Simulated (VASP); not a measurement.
Method: PBE GGA, VASP's PBE PAW potentials (set 64) (plane waves; VASP).

VASP ran on this input.

### INCAR
```
SYSTEM = TiB2
PREC = Accurate
ENCUT = 600
EDIFF = 1E-7
NELM = 100
ALGO = Normal
LREAL = .FALSE.
LASPH = .TRUE.
ISMEAR = 1
SIGMA = 0.1
GGA = PE
LMAXMIX = 4
LWAVE = .FALSE.
LCHARG = .FALSE.
ISIF = 2
```

### POSCAR
```
TiB2
6.456310
  0.2347327330  -0.4228317847   0.0000000000
  0.2347327330   0.4228317847   0.0000000000
  0.0000000000   0.0000000000   0.5000000383
Ti B
1 2
Cartesian
  0.0000000000   0.0000000000   0.0000000000
  0.2347327330   0.1409442101   0.2500000191
  0.2347327330  -0.1409442101   0.2500000191
```

### KPOINTS
```
K-points
0
Gamma
10 10 10
0 0 0
```

POTCAR, in this order: Ti_sv B (PBE.64 set). Program: vasp_std.

Task: What does the run give for the energy per atom (σ→0), pressure, band gap (on the k-mesh)?

Result: 
```
Quantity                                                     Value
------------------------  ----------------------------------------
energy per atom (σ→0)                               -8.118 eV/atom
band gap (on the k-mesh)  none (metal, semimetal or under 0.01 eV)
pressure                                                 -9.55 GPa
```

File OSZICAR:
```
...
DAV:   8    -0.243647400826E+02   -0.85049E-02   -0.20304E-01  6939   0.426E+00    0.832E-01
DAV:   9    -0.243544877728E+02    0.10252E-01   -0.95802E-02  6565   0.403E+00    0.308E-01
DAV:  10    -0.243535425905E+02    0.94518E-03   -0.59170E-03  6013   0.104E+00    0.598E-02
DAV:  11    -0.243535811053E+02   -0.38515E-04   -0.59089E-04  7119   0.307E-01    0.585E-02
DAV:  12    -0.243535490729E+02    0.32032E-04   -0.22616E-04  6659   0.199E-01    0.102E-02
DAV:  13    -0.243535477033E+02    0.13696E-05   -0.13229E-05  6085   0.464E-02    0.193E-03
DAV:  14    -0.243535477378E+02   -0.34532E-07   -0.35343E-07  5630   0.671E-03
   1 F= -.24353548E+02 E0= -.24353495E+02  d E =-.159656E-03
```

The compound is TiB2 in the AlB2 type structure. This cell was strained or had an atom moved on purpose.
